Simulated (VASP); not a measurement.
# Y5Mo (R32) in VASP: relaxation of the atoms with PBEsol

Aim: the relaxation of the atoms of Y5Mo with PBEsol.

All numbers are computed with VASP 6.6.1; they aren't measurements. Logs are shortened: lines on timing, memory, paths and dates and some standing lists are left out, and cuts for length are marked.

### Step 1. The crystal as given

Symmetry: R32, No. 155, trigonal system. Conventional cell: a = 5.881 Å, b = 5.881 Å, c = 16.658 Å, α = 90.00°, β = 90.00°, γ = 120.00°. Y (site symmetry 2) has 10 Y at 3.39 to 3.41 Å and 2 Mo at 3.40 Å as nearest neighbours. Y (site symmetry 3) is surrounded by 9 Y at 3.39 to 3.41 Å and 3 Mo at 3.40 Å. Mo (site symmetry 32) has 12 Y at 3.40 Å as nearest neighbours.

The cell was built by a generator and needn't be a form met in nature.

### Step 2. Relaxation of the atoms, PBEsol

Input file INCAR:

```
  PREC = Accurate
  ENCUT = 520
  EDIFF = 1E-6
  ISMEAR = 1
  SIGMA = 0.2
  LREAL = False
  LASPH = True
  NELM = 60
  ALGO = Normal
  ISIF = 2
  LWAVE = False
  LCHARG = False
  GGA = PS
  IBRION = 2
  NSW = 40
  EDIFFG = -0.01
```

Input file KPOINTS:

```
regular mesh
0
Gamma
  6 6 6
```

Input file POSCAR:

```
Y5Mo
1.0
    2.9403403500      1.6976062900      5.5525671600
   -2.9403403500      1.6976062900      5.5525671600
    0.0000000000     -3.3952125900      5.5525671600
Y Mo
5 1
Direct
    0.1663894200      0.8336105800      0.5000000000
    0.8336105800      0.5000000000      0.1663894200
    0.5000000000      0.1663894200      0.8336105800
    0.3326867200      0.3326867200      0.3326867200
    0.6673132800      0.6673132800      0.6673132800
    0.0000000000      0.0000000000      0.0000000000
```

Potentials or basis: VASP PAW PBE potentials, release 64 (Y_sv, Mo_sv).

Started as:

```sh
$ cat potpaw_PBE.64/Y_sv/POTCAR potpaw_PBE.64/Mo_sv/POTCAR > POTCAR
$ mpirun -np 1 vasp_std > vasp.out
```

OUTCAR:

```text
PREC = Accurate
   ENCUT = 520
   EDIFF = 1E-6
   ISMEAR = 1
   LREAL = False
   LASPH = True
   NELM = 60
   ISIF = 2
   GGA = PS
   IBRION = 2
   NSW = 40
   EDIFFG = -0.01

 ion  position               nearest neighbor table
   1  0.166  0.834  0.500-   4 3.39   5 3.39   2 3.39   3 3.39   3 3.39   2 3.39   3 3.40   2 3.40
                             6 3.40   6 3.40   4 3.41   5 3.41
   2  0.834  0.500  0.166-   4 3.39   5 3.39   3 3.39   3 3.39   1 3.39   1 3.39   1 3.40   3 3.40
                             6 3.40   6 3.40   4 3.41   5 3.41
   3  0.500  0.166  0.834-   5 3.39   4 3.39   2 3.39   2 3.39   1 3.39   1 3.39   1 3.40   2 3.40
                             6 3.40   6 3.40   5 3.41   4 3.41
   4  0.333  0.333  0.333-   1 3.39   2 3.39   3 3.39   6 3.40   6 3.40   6 3.40   5 3.40   5 3.40
                             5 3.40   2 3.41   1 3.41   3 3.41
   5  0.667  0.667  0.667-   1 3.39   3 3.39   2 3.39   6 3.40   6 3.40   6 3.40   4 3.40   4 3.40
                             4 3.40   3 3.41   1 3.41   2 3.41
   6  0.000  0.000  0.000-   5 3.40   5 3.40   4 3.40   4 3.40   5 3.40   4 3.40   3 3.40   2 3.40
                             3 3.40   2 3.40   1 3.40   1 3.40

  LATTYP: Found a trigonal (rhomboedric) cell.
 ALAT       =     6.5083385404
 COS(alpha) =     0.5917887845

  Lattice vectors:

 A1 = (   2.9403403500,   1.6976062900,   5.5525671600)
 A2 = (  -2.9403403500,   1.6976062900,   5.5525671600)
 A3 = (   0.0000000000,  -3.3952125900,   5.5525671600)

Analysis of symmetry for initial positions (statically):
=====================================================================
 Subroutine PRICEL returns:
 Original cell was already a primitive cell.

 Routine SETGRP: Setting up the symmetry group for a
 trigonal (rhombohedral) supercell.

 Subroutine GETGRP returns: Found  6 space group operations
 (whereof  6 operations were pure point group operations)
 out of a pool of 12 trial point group operations.

The static configuration has the point symmetry D_3 .

Analysis of symmetry for dynamics (positions and initial velocities):
=====================================================================
 Subroutine PRICEL returns:
 Original cell was already a primitive cell.

 Routine SETGRP: Setting up the symmetry group for a
 trigonal (rhombohedral) supercell.

 Subroutine GETGRP returns: Found  6 space group operations
 (whereof  6 operations were pure point group operations)
 out of a pool of 12 trial point group operations.

The dynamic configuration has the point symmetry D_3 .

 Subroutine INISYM returns: Found  6 space group operations
 (whereof  6 operations are pure point group operations),
 and found     1 'primitive' translations

----------------------------------------------------------------------------------------
[... 118 lines left out ...]
   IALGO  =     38    algorithm
   IMIX   =      4    mixing-type and parameters
     AMIX     =   0.40;   BMIX     =  1.00
     AMIX_MAG =   1.60;   BMIX_MAG =  1.00
  volume/ion in A,a.u.               =      27.72       187.04
  Fermi-wavevector in a.u.,A,eV,Ry     =   1.221044  2.307439 20.285585  1.490948
  Thomas-Fermi vector in A             =   2.356240
   LORBIT       =      0    0 simple, 1 ext, 2 COOP (PROOUT), +10 PAW based schemes
   GGA     = PS    functional components
   LHFCALC =     F    Hartree Fock is set to
   AEXX    =    0.0000 exact exchange contribution
   IVDW    =     0    specifies the selected vdW correction
   LEPSILON=     F    determine dielectric tensor
   LRPA    =     F    only Hartree local field effects (RPA)
 conjugate gradient relaxation of ions
 non-spin polarized calculation
 Methfessel and Paxton  Order N= 1 SIGMA  =   0.20
  energy-cutoff  :      520.00
  volume of cell :      166.30
 maximum number of plane-waves:      4493
   NGX = 25   NGY = 25   NGZ = 25

--------------------------------------- Ionic step        1  -------------------------------------------

 number of electron      69.0000004 magnetization

 Free energy of the ion-electron system (eV)
  ---------------------------------------------------
  ext. energy  EPLUGINS =         0.00000000
  ---------------------------------------------------
  free energy    TOTEN  =       -43.92390337 eV

  energy without entropy =      -43.91226345  energy(sigma->0) =      -43.92002340

------------------------ aborting loop because EDIFF is reached ----------------------------------------

  FORCE on cell =-STRESS in cart. coord.  units (eV):
  Direction    XX          YY          ZZ          XY          YZ          ZX
  --------------------------------------------------------------------------------------
  -------------------------------------------------------------------------------------
  Total       -1.6730554     -1.6730554     -2.9944336      0.0000000      0.0000000      0.0000000
  in kB      -16.1191169    -16.1191170    -28.8499871      0.0000000      0.0000000      0.0000000
  external PRESSURE =     -20.3627403 kB  Pullay stress =       0.0000000 kB
[... 227 lines left out ...]
--------------------------------------- Ionic step        7  -------------------------------------------

 number of electron      69.0000001 magnetization

 Free energy of the ion-electron system (eV)
  ---------------------------------------------------
  ext. energy  EPLUGINS =         0.00000000
  ---------------------------------------------------
  free energy    TOTEN  =       -44.03960233 eV

  energy without entropy =      -44.02426387  energy(sigma->0) =      -44.03448951

 E-fermi :   3.9985     XC(G=0): -10.2634

 val. band max:        3.9967446422   @ k =   0.3333   0.3333  -0.0000
 cond. band min:       4.0102463759   @ k =  -0.3333   0.5000   0.3333
 fundamental gap:      0.0135017337
 Fermi energy:         3.9984749380

 k-point     1 :       0.0000    0.0000    0.0000
  band No.  band energies     occupation
      1     -56.3950      2.00000
      2     -38.3646      2.00000
      3     -38.2883      2.00000
      4     -38.1930      2.00000
      5     -38.0932      2.00000
      6     -38.0932      2.00000
[... 1045 lines left out ...]
     40       5.2183     -0.00000
     41       5.3133     -0.00000

 [... further k-points ...]

------------------------ aborting loop because EDIFF is reached ----------------------------------------

  FORCE on cell =-STRESS in cart. coord.  units (eV):
  Direction    XX          YY          ZZ          XY          YZ          ZX
  --------------------------------------------------------------------------------------
  -------------------------------------------------------------------------------------
  Total       -1.3281896     -1.3281896     -4.2816012      0.0000000      0.0000000      0.0000000
  in kB      -12.7964943    -12.7964943    -41.2512534      0.0000000      0.0000000      0.0000000
  external PRESSURE =     -22.2814140 kB  Pullay stress =       0.0000000 kB
[... 21 lines left out ...]
  FREE ENERGIE OF THE ION-ELECTRON SYSTEM (eV)
  ---------------------------------------------------
  free  energy   TOTEN  =       -44.0396023281 eV

  energy  without entropy=      -44.0242638719  energy(sigma->0) =      -44.03448951

 reached required accuracy - stopping structural energy minimisation
```

CONTCAR:

```text
Y5Mo
   1.00000000000000
     2.9403403500000000    1.6976062900000000    5.5525671599999997
    -2.9403403500000000    1.6976062900000000    5.5525671599999997
     0.0000000000000000   -3.3952125899999999    5.5525671599999997
  Y               Mo
     5     1
Direct
     0.1395223883524041    0.8604776116475958    0.5000000000000000
     0.8604776116475958    0.5000000000000000    0.1395223883524041
     0.5000000000000000    0.1395223883524041    0.8604776116475958
     0.3403244937651358    0.3403244937651358    0.3403244937651358
     0.6596755062348642    0.6596755062348642    0.6596755062348642
     0.0000000000000000    0.0000000000000000    0.0000000000000000

  0.00000000E+00  0.00000000E+00  0.00000000E+00
  0.00000000E+00  0.00000000E+00  0.00000000E+00
  0.00000000E+00  0.00000000E+00  0.00000000E+00
  0.00000000E+00  0.00000000E+00  0.00000000E+00
  0.00000000E+00  0.00000000E+00  0.00000000E+00
  0.00000000E+00  0.00000000E+00  0.00000000E+00
```

Wall time 22 min (1 thread of AMD EPYC 9R14 (Zen 4), shared host); peak memory 0.44 GiB.

Results:

* Free energy: -44.0396 eV
* Energy gained by relaxing: 19.3 meV/atom
* Ionic steps: 7
* Pressure after relaxing: -2.2 GPa
* Largest force after relaxing: 0.007 eV/Å
* Band gap on the k mesh: none (metal or under the smearing width)

Forces on the atoms (eV/Å):
```
Y    0.006  0.000  0.000
Y   -0.003 -0.005  0.000
Y   -0.003  0.005  0.000
Y    0.000  0.000 -0.007
Y    0.000  0.000  0.007
Mo   0.000  0.000  0.000
```

Stress tensor (GPa, compression positive):
```
-1.28  0.00  0.00
 0.00 -1.28  0.00
 0.00  0.00 -4.13
```

The path:
| step | energy change (eV) | largest force (eV/Å) | pressure (GPa) |
| --- | --- | --- | --- |
| 1 | 0.0000 | 0.4716 | -2.04 |
| 2 | -0.0309 | 0.3578 | -2.05 |
| 3 | -0.0847 | 0.2615 | -2.10 |
| 4 | -0.0642 | 0.3685 | -2.12 |
| 5 | -0.0943 | 0.3064 | -2.12 |
| 6 | -0.1097 | 0.1638 | -2.17 |
| 7 | -0.1157 | 0.0074 | -2.23 |

Final structure:
```
Y Mo
1.0
     2.94034    1.69761    5.55257
    -2.94034    1.69761    5.55257
     0.00000   -3.39521    5.55257
Y Mo
5 1
Direct
  0.13952 0.86048 0.50000
  0.86048 0.50000 0.13952
  0.50000 0.13952 0.86048
  0.34032 0.34032 0.34032
  0.65968 0.65968 0.65968
  0.00000 0.00000 0.00000
```

Caveat: the PAW data sets were made with another functional, which shifts forces and pressure a little.
